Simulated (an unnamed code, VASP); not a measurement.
# Ta (Ta slab, plane (3, 3, 2)) in two plane-wave programs, part 2 of 3

Wanted: the spread between two codes on one cell, functional and k mesh. Of the first pair: The structure shown is the start of the unnamed-code relaxation below; VASP solves that cell, so the two are compared at the walk's first step.

VASP 6.6.1 and the unnamed code.

So far: Starting point; the unnamed code: relaxation, PBE.

**3. VASP: single point, PBE, start cell, pair 1**

Level of this step: PBE; plane waves and PAW (Ta_pv) (VASP).

The same cell, functional, mesh and smearing now go to VASP, with its own data sets.

Lines of VASP's logs that name or quote its potential files are left out.

The input, INCAR:

```
SYSTEM = Ta
PREC = Accurate
ENCUT = 400
EDIFF = 1E-06
NELM = 120
ISMEAR = -1
SIGMA = 0.1
LREAL = .FALSE.
ALGO = Normal
GGA = PE
NBANDS = 180
LASPH = .TRUE.
LORBIT = 11
LWAVE = .FALSE.
LCHARG = .FALSE.
ISIF = 2
GGA_COMPAT = .FALSE.
KPAR = 4
```

The input, POSCAR:

```
Ta
1.0
    4.6705251426      0.0000000000      0.0000000000
    0.0000000000      5.4766761838      0.0000000000
    0.0000000000      0.0000000000     30.0109202606
Ta
28
Direct
    0.5000000459      0.3636364344      0.1666060206
    0.0000000459      0.0909091543      0.1900677470
    0.5000000459      0.8181818573      0.2135294734
    0.0000000459      0.5454545771      0.2369911998
    0.5000000459      0.2727272802      0.2604529428
    0.0000000459      0.9999999832      0.2839146859
    0.5000000459      0.7272727030      0.3073764123
    0.0000000459      0.4545454228      0.3308381387
    0.5000000459      0.1818182172      0.3542998651
    0.0000000459      0.9090910116      0.3777615915
    0.5000000459      0.6363637314      0.4012233345
    0.0000000459      0.3636364512      0.4246850609
    0.5000000459      0.0909091543      0.4481468040
    0.0000000459      0.8181818573      0.4716085304
    0.5000000459      0.5454545771      0.4950702568
    0.0000000459      0.2727272802      0.5185319832
    0.5000000459      0.9999999832      0.5419937262
    0.0000000459      0.7272727030      0.5654554526
    0.5000000459      0.4545454228      0.5889171957
    0.0000000459      0.1818182172      0.6123789221
    0.5000000459      0.9090910116      0.6358406485
    0.0000000459      0.6363637314      0.6593023749
    0.5000000459      0.3636364512      0.6827641013
    0.0000000459      0.0909091543      0.7062258443
    0.5000000459      0.8181818573      0.7296875874
    0.0000000459      0.5454545771      0.7531493138
    0.5000000459      0.2727272802      0.7766110402
    0.0000000459      0.0000000000      0.8000727666
```

The input, KPOINTS:

```
Automatic mesh
0
Gamma
5 5 1
0 0 0
```

PAW data sets: Ta_pv (PBE family, release 64).

The run is started by

```bash
> mpirun -np 4 vasp_std
```

Numbers of over 12 decimals in the logs are rounded to 6 here.

The log of the run:

```text
[banner, memory and clock lines left out]
running    4 mpi-ranks, on    1 nodes
 distrk:  each k-point on    1 cores,    4 groups
 distr:  one band on    1 cores,    1 groups

 POSCAR found type information on POSCAR Ta
 POSCAR found :  1 types and      28 ions
|                                                                             |
|               ----> ADVICE to this user running VASP <----                  |
|                                                                             |
|     You have a (more or less) 'large supercell' and for larger cells it     |
|     might be more efficient to use real-space projection operators.         |
|     Therefore, try LREAL= Auto in the INCAR file.                           |
|     Mind: For very accurate calculation, you might also keep the            |
|     reciprocal projection scheme (i.e. LREAL=.FALSE.).                      |
|                                                                             |

 LDA part: xc-table for (Slater+PW92), standard interpolation
 POSCAR, INCAR and KPOINTS ok, starting setup
 FFT: planning ... GRIDC
 FFT: planning ... GRID_SOFT
 FFT: planning ... GRID
 WAVECAR not read
 entering main loop
       N       E                     dE             d eps       ncg     rms          rms(c)
DAV:   1     0.292995780252E+04    0.29300E+04   -0.15477E+05  3896   0.139E+03
DAV:   2    -0.172491360120E+03   -0.31024E+04   -0.30290E+04  3628   0.444E+02
DAV:   3    -0.339245983529E+03   -0.16675E+03   -0.15794E+03  4272   0.854E+01
DAV:   4    -0.347172033115E+03   -0.79260E+01   -0.76572E+01  4256   0.164E+01
DAV:   5    -0.347520017402E+03   -0.34798E+00   -0.34463E+00  4360   0.296E+00    0.702E+01
DAV:   6    -0.820165424527E+03   -0.47265E+03   -0.35436E+03  4916   0.129E+02    0.887E+01
DAV:   7    -0.351996423011E+03    0.46817E+03   -0.56933E+03  4664   0.632E+01    0.607E+01
DAV:   8    -0.347938602604E+03    0.40578E+01   -0.77044E+02  4200   0.458E+01    0.251E+01
DAV:   9    -0.327680273549E+03    0.20258E+02   -0.15048E+02  4384   0.205E+01    0.159E+01
DAV:  10    -0.327465675059E+03    0.21460E+00   -0.42116E+01  4224   0.105E+01    0.137E+01
DAV:  11    -0.326770293392E+03    0.69538E+00   -0.47826E+00  4464   0.578E+00    0.129E+01
DAV:  12    -0.325734481599E+03    0.10358E+01   -0.68557E-01  3824   0.235E+00    0.110E+01
DAV:  13    -0.324345339237E+03    0.13891E+01   -0.10896E+00  3856   0.349E+00    0.826E+00
DAV:  14    -0.323374916925E+03    0.97042E+00   -0.71860E-01  3832   0.267E+00    0.620E+00
[...]
DAV:  26    -0.321915858544E+03   -0.94241E-03   -0.18148E-04  3976   0.480E-02    0.382E-02
DAV:  27    -0.321916361416E+03   -0.50287E-03   -0.12705E-04  3592   0.298E-02    0.281E-02
DAV:  28    -0.321916543332E+03   -0.18192E-03   -0.50772E-05  3496   0.144E-02    0.166E-02
DAV:  29    -0.321916572151E+03   -0.28819E-04   -0.14709E-05  3184   0.107E-02    0.545E-03
DAV:  30    -0.321916596865E+03   -0.24714E-04   -0.49992E-06  2912   0.669E-03    0.332E-03
DAV:  31    -0.321916604570E+03   -0.77055E-05   -0.20745E-06  2552   0.282E-03    0.199E-03
DAV:  32    -0.321916605609E+03   -0.10383E-05   -0.40389E-07  2280   0.138E-03    0.116E-03
DAV:  33    -0.321916606268E+03   -0.65885E-06   -0.22436E-07  2176   0.885E-04
   1 F= -.32191661E+03 E0= -.32126757E+03  d E =-.129808E+01
```

Hardware: 4 MPI ranks of Intel Xeon Platinum 8488C (Sapphire Rapids), shared host.

OUTCAR, selected parts (step 3):

```text
ion  position               nearest neighbor table
   1  0.500  0.364  0.167-   3 2.86   5 2.86   2 2.86   2 2.86   4 3.30   4 3.30   3 3.30
   2  0.000  0.091  0.190-   4 2.86   1 2.86   1 2.86   3 2.86   3 2.86   6 2.86   5 3.30   5 3.30
                             4 3.30
   3  0.500  0.818  0.214-   1 2.86   5 2.86   4 2.86   4 2.86   2 2.86   2 2.86   7 2.86   1 3.30
                             5 3.30   6 3.30   6 3.30
   4  0.000  0.545  0.237-   2 2.86   3 2.86   3 2.86   6 2.86   5 2.86   5 2.86   8 2.86   1 3.30
                             1 3.30   2 3.30   7 3.30   7 3.30   6 3.30
   5  0.500  0.273  0.260-   9 2.86   1 2.86   3 2.86   7 2.86   4 2.86   4 2.86   6 2.86   6 2.86
                             2 3.30   2 3.30   8 3.30   8 3.30   3 3.30   7 3.30
   6  0.000  1.000  0.284-  10 2.86   8 2.86   7 2.86   7 2.86   4 2.86   5 2.86   5 2.86   2 2.86
                             9 3.30   9 3.30   8 3.30   3 3.30   3 3.30   4 3.30
   7  0.500  0.727  0.307-  11 2.86   5 2.86   8 2.86   8 2.86   6 2.86   6 2.86   9 2.86   3 2.86
                             9 3.30  10 3.30  10 3.30   5 3.30   4 3.30   4 3.30
   8  0.000  0.455  0.331-  12 2.86   9 2.86   9 2.86   6 2.86   7 2.86   7 2.86   4 2.86  10 2.86
                            10 3.30   6 3.30   5 3.30   5 3.30  11 3.30  11 3.30
   9  0.500  0.182  0.354-  10 2.86  10 2.86   8 2.86   8 2.86   5 2.86   7 2.86  13 2.86  11 2.86
                             7 3.30  11 3.30   6 3.30   6 3.30  12 3.30  12 3.30
  10  0.000  0.909  0.378-   6 2.86   9 2.86   9 2.86  12 2.86  11 2.86  11 2.86  14 2.86   8 2.86
                             8 3.30   7 3.30   7 3.30  12 3.30  13 3.30  13 3.30
  11  0.500  0.636  0.401-   7 2.86  15 2.86  13 2.86  12 2.86  12 2.86  10 2.86  10 2.86   9 2.86
                             9 3.30  14 3.30  14 3.30   8 3.30   8 3.30  13 3.30
  12  0.000  0.364  0.425-   8 2.86  14 2.86  16 2.86  11 2.86  11 2.86  10 2.86  13 2.86  13 2.86
                            15 3.30  15 3.30   9 3.30   9 3.30  10 3.30  14 3.30
  13  0.500  0.091  0.448-  15 2.86  11 2.86  17 2.86  14 2.86  14 2.86  12 2.86  12 2.86   9 2.86
                            16 3.30  16 3.30  15 3.30  11 3.30  10 3.30  10 3.30
  14  0.000  0.818  0.472-  16 2.86  12 2.86  18 2.86  15 2.86  15 2.86  13 2.86  13 2.86  10 2.86
                            17 3.30  17 3.30  11 3.30  11 3.30  16 3.30  12 3.30
  15  0.500  0.545  0.495-  13 2.86  17 2.86  11 2.86  14 2.86  14 2.86  16 2.86  16 2.86  19 2.86
                            18 3.30  18 3.30  12 3.30  12 3.30  13 3.30  17 3.30
  16  0.000  0.273  0.519-  14 2.86  18 2.86  12 2.86  15 2.86  15 2.86  17 2.86  17 2.86  20 2.86
                            13 3.30  13 3.30  14 3.30  18 3.30  19 3.30  19 3.30
  17  0.500  1.000  0.542-  21 2.86  15 2.86  13 2.86  18 2.86  18 2.86  19 2.86  16 2.86  16 2.86
                            14 3.30  14 3.30  20 3.30  20 3.30  19 3.30  15 3.30
  18  0.000  0.727  0.565-  22 2.86  14 2.86  16 2.86  17 2.86  17 2.86  19 2.86  19 2.86  20 2.86
                            20 3.30  15 3.30  15 3.30  21 3.30  21 3.30  16 3.30
  19  0.500  0.455  0.589-  23 2.86  20 2.86  20 2.86  17 2.86  18 2.86  18 2.86  15 2.86  21 2.86
                            21 3.30  22 3.30  22 3.30  17 3.30  16 3.30  16 3.30
  20  0.000  0.182  0.612-  21 2.86  21 2.86  19 2.86  19 2.86  24 2.86  22 2.86  16 2.86  18 2.86
                            22 3.30  23 3.30  23 3.30  18 3.30  17 3.30  17 3.30
  21  0.500  0.909  0.636-  17 2.86  20 2.86  20 2.86  23 2.86  22 2.86  22 2.86  25 2.86  19 2.86
                            19 3.30  23 3.30  24 3.30  24 3.30  18 3.30  18 3.30
  22  0.000  0.636  0.659-  18 2.86  24 2.86  21 2.86  21 2.86  23 2.86  23 2.86  20 2.86  26 2.86
                            20 3.30  19 3.30  19 3.30  24 3.30  25 3.30  25 3.30
  23  0.500  0.364  0.683-  19 2.86  21 2.86  22 2.86  22 2.86  25 2.86  24 2.86  24 2.86  27 2.86
                            20 3.30  20 3.30  21 3.30  26 3.30  26 3.30  25 3.30
  24  0.000  0.091  0.706-  20 2.86  28 2.86  22 2.86  26 2.86  23 2.86  23 2.86  25 2.86  25 2.86
                            27 3.30  27 3.30  21 3.30  21 3.30  22 3.30  26 3.30
  25  0.500  0.818  0.730-  27 2.86  26 2.86  26 2.86  23 2.86  24 2.86  24 2.86  21 2.86  28 3.30
                            28 3.30  27 3.30  22 3.30  22 3.30  23 3.30
  26  0.000  0.545  0.753-  28 2.86  24 2.86  25 2.86  25 2.86  27 2.86  27 2.86  22 2.86  28 3.30
                            24 3.30  23 3.30  23 3.30
  27  0.500  0.273  0.777-  25 2.86  28 2.86  28 2.86  26 2.86  26 2.86  23 2.86  24 3.30  24 3.30
                            25 3.30
  28  0.000  0.000  0.800-  26 2.86  24 2.86  27 2.86  27 2.86  25 3.30  25 3.30  26 3.30

  LATTYP: Found a simple orthorhombic cell.
 ALAT       =     4.6705251426
 B/A-ratio  =     1.1726039399
 C/A-ratio  =     6.4255986949

 Subroutine GETGRP returns: Found  4 space group operations
 (whereof  2 operations were pure point group operations)

The static configuration has the point symmetry C_1h.
 The point group associated with its full space group is C_2h.

 Found      9 irreducible k-points:

   k-points           NKPTS =      9   k-points in BZ     NKDIM =      9   number of bands    NBANDS=    180

   dimension x,y,z NGX =    30 NGY =   36 NGZ =  196
   dimension x,y,z NGXF=    60 NGYF=   72 NGZF=  392

   ENCUT  =  400.0 eV  29.40 Ry    5.42 a.u.   7.62  8.93 48.94*2*pi/ulx,y,z

   NELECT =     308.0000    total number of electrons

 k-points in reciprocal lattice and weights: Automatic mesh
   0.00000000  0.00000000  0.00000000       0.040
   0.20000000  0.00000000  0.00000000       0.080
   0.40000000  0.00000000  0.00000000       0.080
   0.00000000  0.20000000  0.00000000       0.080
   0.20000000  0.20000000  0.00000000       0.160
   0.40000000  0.20000000  0.00000000       0.160
   0.00000000  0.40000000  0.00000000       0.080
   0.20000000  0.40000000  0.00000000       0.160
   0.40000000  0.40000000  0.00000000       0.160

 average (electrostatic) potential at core
       1 -40.4588       2 -39.9268       3 -39.7162       4 -39.7914       5 -39.5861
       6 -39.5024       7 -39.5048       8 -39.4846       9 -39.4646      10 -39.4606
      11 -39.4533      12 -39.4534      13 -39.4650      14 -39.4607      15 -39.4607
      16 -39.4650      17 -39.4534      18 -39.4533      19 -39.4606      20 -39.4646
      21 -39.4846      22 -39.5048      23 -39.5024      24 -39.5861      25 -39.7914
      26 -39.7162      27 -39.9268      28 -40.4588

 E-fermi :   2.4663

 k-point     1 :       0.0000    0.0000    0.0000
  band No.  band energies     occupation
    ...
    152       2.3420      1.55212
    153       2.4476      1.09308
    154       2.4872      0.89570
    155       2.4886      0.88911
    156       2.5473      0.61576
    157       2.6497      0.27557
    158       2.7238      0.14149
    159       2.8428      0.04528
    160       2.8936      0.02748
    161       3.0200      0.00784
    ...

 k-point     2 :       0.2000    0.0000    0.0000
  band No.  band energies     occupation
    ...
    150       2.3935      1.34883
    151       2.4303      1.17808
    152       2.4712      0.97549
    153       2.4833      0.91508
    154       2.5221      0.72793
    155       2.6368      0.30761
    156       2.6985      0.17862
    157       2.7181      0.14921
    158       2.7901      0.07550
    159       2.8009      0.06808
    ...

 k-point     3 :       0.4000    0.0000    0.0000
  band No.  band energies     occupation
    ...
    154       2.4477      1.09259
    155       2.5316      0.68474
    156       2.5512      0.59904
    157       2.5616      0.55656
    158       2.5727      0.51293
    159       2.6036      0.40422
    160       2.6737      0.22327
    161       2.7246      0.14048
    162       2.7467      0.11420
    163       2.8249      0.05391
    ...

  Total       -5.4600769     -3.1890319     -3.9183588      0.0000000      0.9508245      0.0000000
  in kB      -11.3958638     -6.6559087     -8.1781052      0.0000000      1.9844898      0.0000000
  external PRESSURE =      -8.7432926 kB  Pullay stress =       0.0000000 kB

  energy-cutoff  :      400.00
  volume of cell :      767.65
      direct lattice vectors                 reciprocal lattice vectors
     4.670525143  0.000000000  0.000000000     0.214108686  0.000000000  0.000000000
     0.000000000  5.476676184  0.000000000     0.000000000  0.182592501  0.000000000
     0.000000000  0.000000000 30.010920261     0.000000000  0.000000000  0.033321204

 POSITION                                       TOTAL-FORCE (eV/Angst)
 -----------------------------------------------------------------------------------
      2.33526      1.99152      5.00000         0.000000     -0.272431      1.858079
      0.00000      0.49788      5.70411         0.000000     -0.097951      0.416574
      2.33526      4.48092      6.40822         0.000000      0.553882     -0.347864
      0.00000      2.98728      7.11232         0.000000     -0.453498     -1.086028
      2.33526      1.49364      7.81643         0.000000      0.183775     -0.776995
      0.00000      5.47668      8.52054         0.000000      0.230320     -0.340796
      2.33526      3.98304      9.22465         0.000000     -0.117028     -0.199714
      0.00000      2.48940      9.92876         0.000000     -0.020452     -0.058039
      2.33526      0.99576     10.63286         0.000000     -0.018148     -0.027813
      0.00000      4.97880     11.33697         0.000000     -0.011533      0.002389
      2.33526      3.48516     12.04108         0.000000      0.015873     -0.017058
      0.00000      1.99152     12.74519         0.000000      0.003189     -0.010168
      2.33526      0.49788     13.44930         0.000000      0.017380      0.023827
      0.00000      4.48092     14.15341         0.000000     -0.024455     -0.006541
      2.33526      2.98728     14.85751         0.000000      0.024455      0.006541
      0.00000      1.49364     15.56162         0.000000     -0.017380     -0.023827
      2.33526      5.47668     16.26573         0.000000     -0.003189      0.010168
      0.00000      3.98304     16.96984         0.000000     -0.015873      0.017058
      2.33526      2.48940     17.67395         0.000000      0.011533     -0.002389
      0.00000      0.99576     18.37806         0.000000      0.018148      0.027813
      2.33526      4.97880     19.08216         0.000000      0.020452      0.058039
      0.00000      3.48516     19.78627         0.000000      0.117028      0.199714
      2.33526      1.99152     20.49038         0.000000     -0.230320      0.340796
      0.00000      0.49788     21.19449         0.000000     -0.183775      0.776995
      2.33526      4.48092     21.89860         0.000000      0.453498      1.086028
      0.00000      2.98728     22.60270         0.000000     -0.553882      0.347864
      2.33526      1.49364     23.30681         0.000000      0.097951     -0.416574
      0.00000      0.00000     24.01092         0.000000      0.272431     -1.858079
 -----------------------------------------------------------------------------------
    total drift:                               -0.001302      0.000132      0.000376

  FREE ENERGIE OF THE ION-ELECTRON SYSTEM (eV)
  ---------------------------------------------------
  free  energy   TOTEN  =      -321.9166062675 eV

  energy  without entropy=     -320.6185254873  energy(sigma->0) =     -321.26756588

 total charge
# of ion       s       p       d       tot
------------------------------------------
    1        0.385   6.016   2.344   8.745
    2        0.383   6.079   2.385   8.847
    3        0.381   6.121   2.388   8.889
    4        0.367   6.156   2.332   8.856
    5        0.369   6.177   2.366   8.911
    6        0.369   6.173   2.388   8.929
    7        0.372   6.174   2.382   8.928
    8        0.373   6.175   2.383   8.930
    9        0.371   6.173   2.389   8.933
   10        0.371   6.172   2.391   8.934
   11        0.372   6.170   2.394   8.936
   12        0.372   6.169   2.397   8.938
   13        0.372   6.169   2.397   8.938
   14        0.372   6.169   2.396   8.938
   15        0.372   6.169   2.396   8.938
   16        0.372   6.169   2.397   8.938
   17        0.372   6.169   2.397   8.938
   18        0.372   6.170   2.394   8.936
   19        0.371   6.172   2.391   8.934
   20        0.371   6.173   2.389   8.933
   21        0.373   6.175   2.383   8.930
   22        0.372   6.174   2.382   8.928
   23        0.369   6.173   2.388   8.929
   24        0.369   6.177   2.366   8.911
   25        0.367   6.156   2.332   8.856
   26        0.381   6.121   2.388   8.889
   27        0.383   6.079   2.385   8.847
   28        0.385   6.016   2.344   8.745
--------------------------------------------------
tot         10.456 172.185  66.661 249.303

[... 3 further parts left out ...]
```

**4. Differences**

Known differences besides the potentials themselves: the data sets hold 364 valence electrons in the unnamed code (on its PAW soft_1 files) and 308 in VASP; the cutoff is 420 eV in the unnamed code and 400 eV in VASP. Total energies have different zeros and are not compared.

Forces on 7 of the 28 atoms, those with the largest forces and the largest differences (eV/Å; atoms numbered as in POSCAR):

```
atom        unnamed x, y, z           VASP x, y, z
 Ta1   0.000, -0.273, 1.858   0.000, -0.272, 1.858
 Ta3   0.000, 0.558, -0.344   0.000, 0.554, -0.348
 Ta4  0.000, -0.450, -1.082  0.000, -0.453, -1.086
 Ta5   0.000, 0.183, -0.770   0.000, 0.184, -0.777
Ta24   0.000, -0.183, 0.770   0.000, -0.184, 0.777
Ta25    0.000, 0.450, 1.082    0.000, 0.453, 1.086
Ta28   0.000, 0.273, -1.858   0.000, 0.272, -1.858
```

The forces differ by 2.0 meV/Å r.m.s., which is 0.5 % of the r.m.s. force of 0.390 eV/Å (both taken over all components). Where the cell holds vacuum, a pressure given here is an average over it and none of the material.

**5. The unnamed code: relaxation, PBE**

This run makes the geometry at which the two programs are then compared.

The structure compared here is the end of the unnamed-code relaxation.

This is the run of step 2 again, met here at its other cell.

(Continued in part 3 of 3.)

[Lines on the potential files, build, host, timing and source positions are cut from VASP's logs without a mark.]

[Logs are printed without paths, hosts, clocks, repeated set-up lines and the standing remarks that a program may print on its own settings, such as how far it seeks lower states.]

[Hosts, paths, dates, database ids (printed as entryN), source tags and the programs' standing remarks are cut or masked in the printed files.]

[VASP runs that did not converge can be left out without a line of their own.]
